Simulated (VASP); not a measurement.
Method: r2SCAN meta-GGA, VASP's PBE PAW potentials (set 64) (plane waves; VASP).

VASP ran on this input.

**INCAR**
```
SYSTEM = AlN(110) slab
PREC = Normal; ENCUT = 450; LREAL = .False.
LASPH = .True.
EDIFF = 1E-6; NELM = 100; NELMIN = 4
ALGO = Normal; LMIXTAU = .True.
ISMEAR = 0; SIGMA = 0.05
METAGGA = R2SCAN
LWAVE = .False.; LCHARG = .False.; LORBIT = 11
LVHAR = .True.
DIPOL = 0.5 0.5 0.5
LDIPOL = .True.; IDIPOL = 3
```

File POSCAR:
```
AlN(110) slab
1
    4.3678457595     0.0000000000     0.0000000000
    0.0000000000     3.0885336533     0.0000000000
    0.0000000000     0.0000000000    24.2239758515
Al N
6 6
Direct
  0.9629481113   0.0000000000   0.6513444557
  0.5044829357   0.5000000000   0.5976305879
  0.0054647902   0.0000000000   0.5312259776
  0.5054647902   0.5000000000   0.4687740224
  0.0044829357   0.0000000000   0.4023694121
  0.4629481113   0.5000000000   0.3486555443
  0.2581889027   0.0000000000   0.5959596454
  0.7643023251   0.5000000000   0.6586243972
  0.2546129350   0.0000000000   0.4678879989
  0.7546129350   0.5000000000   0.5321120011
  0.2643023251   0.0000000000   0.3413756028
  0.7581889027   0.5000000000   0.4040403546
```

KPOINTS:
```
K-points
0
Gamma
 5 7 1
```

POTCAR, in this order: Al N (PBE.64 set). Program: vasp_std. Read from the step before: WAVECAR.

The resulting files:

### OSZICAR
```
       N       E                     dE             d eps       ncg     rms          rms(c)
DAV:   1    -0.110774615448E+03   -0.11077E+03   -0.75848E-06   664   0.249E-02    0.702E-04
DAV:   2    -0.110774562716E+03    0.52732E-04   -0.51365E-07   470   0.705E-03    0.379E-04
DAV:   3    -0.110774743933E+03   -0.18122E-03   -0.20875E-06   584   0.132E-02    0.378E-04
DAV:   4    -0.110774726228E+03    0.17705E-04   -0.20308E-07   456   0.409E-03    0.344E-04
DAV:   5    -0.110774768671E+03   -0.42443E-04   -0.14078E-07   470   0.379E-03    0.347E-04
DAV:   6    -0.110774733238E+03    0.35433E-04   -0.16457E-07   456   0.439E-03    0.161E-04
DAV:   7    -0.110774757451E+03   -0.24213E-04   -0.26447E-07   456   0.512E-03    0.168E-04
DAV:   8    -0.110774748978E+03    0.84725E-05   -0.17031E-07   456   0.419E-03    0.113E-04
DAV:   9    -0.110774749135E+03   -0.15631E-06   -0.30969E-08   470   0.177E-03
   1 F= -.11077475E+03 E0= -.11077475E+03  d E =-.377559E-13
```

File OUTCAR:
```
------------------------ aborting loop because EDIFF is reached ----------------------------------------
  FORCE on cell =-STRESS in cart. coord.  units (eV):
  Direction    XX          YY          ZZ          XY          YZ          ZX
  --------------------------------------------------------------------------------------
  Total       -0.9432536      2.2418659     -1.0226150      0.0000000      0.0000000      0.0000000
  in kB       -4.6245980     10.9914544     -5.0136926      0.0000000      0.0000000      0.0000000
  external PRESSURE =       0.4510546 kB  Pullay stress =       0.0000000 kB
  volume of cell :      326.79
      direct lattice vectors                 reciprocal lattice vectors
     4.367845759  0.000000000  0.000000000     0.228945813  0.000000000  0.000000000
     0.000000000  3.088533653  0.000000000     0.000000000  0.323778243  0.000000000
     0.000000000  0.000000000 24.223975852     0.000000000  0.000000000  0.041281415
 POSITION                                       TOTAL-FORCE (eV/Angst)
 -----------------------------------------------------------------------------------
      4.20601      0.00000     15.77815         0.001437      0.000000     -0.015081
      2.20350      1.54427     14.47699        -0.008351      0.000000      0.013924
      0.02387      0.00000     12.86841        -0.024389      0.000000     -0.013340
      2.20779      1.54427     11.35557        -0.024389      0.000000      0.013340
      0.01958      0.00000      9.74699        -0.008351      0.000000     -0.013924
      2.02209      1.54427      8.44582         0.001437      0.000000      0.015081
      1.12773      0.00000     14.43651         0.007337      0.000000     -0.000306
      3.33835      1.54427     15.95450         0.019179      0.000000      0.002245
      1.11211      0.00000     11.33411         0.004788      0.000000      0.010719
      3.29603      1.54427     12.88987         0.004788      0.000000     -0.010719
      1.15443      0.00000      8.26947         0.019179      0.000000     -0.002245
      3.31165      1.54427      9.78746         0.007337      0.000000      0.000306
 -----------------------------------------------------------------------------------
    total drift:                                0.007691      0.000000      0.000009
  FREE ENERGIE OF THE ION-ELECTRON SYSTEM (eV)
  ---------------------------------------------------
  free  energy   TOTEN  =      -110.7747491348 eV

  energy  without entropy=     -110.7747491348  energy(sigma->0) =     -110.77474913

 total charge

# of ion       s       p       d       tot
------------------------------------------
    1        0.403   0.457   0.000   0.860
    2        0.367   0.454   0.000   0.822
    3        0.369   0.452   0.000   0.821
    4        0.369   0.452   0.000   0.821
    5        0.367   0.454   0.000   0.822
    6        0.403   0.457   0.000   0.860
    7        1.240   2.642   0.000   3.882
    8        1.249   2.590   0.000   3.840
    9        1.237   2.635   0.000   3.872
   10        1.237   2.635   0.000   3.872
   11        1.249   2.590   0.000   3.840
   12        1.240   2.642   0.000   3.882
--------------------------------------------------
tot          9.730  18.461   0.000  28.191
```
(Selected blocks of OUTCAR.)

At this cut-off the stress carries a Pulay error, which pulls relaxed volumes low.

The cell is a thin slab with vacuum, built from AlN (zinc blende, a metastable form; wurtzite is the usual one): (110) face.
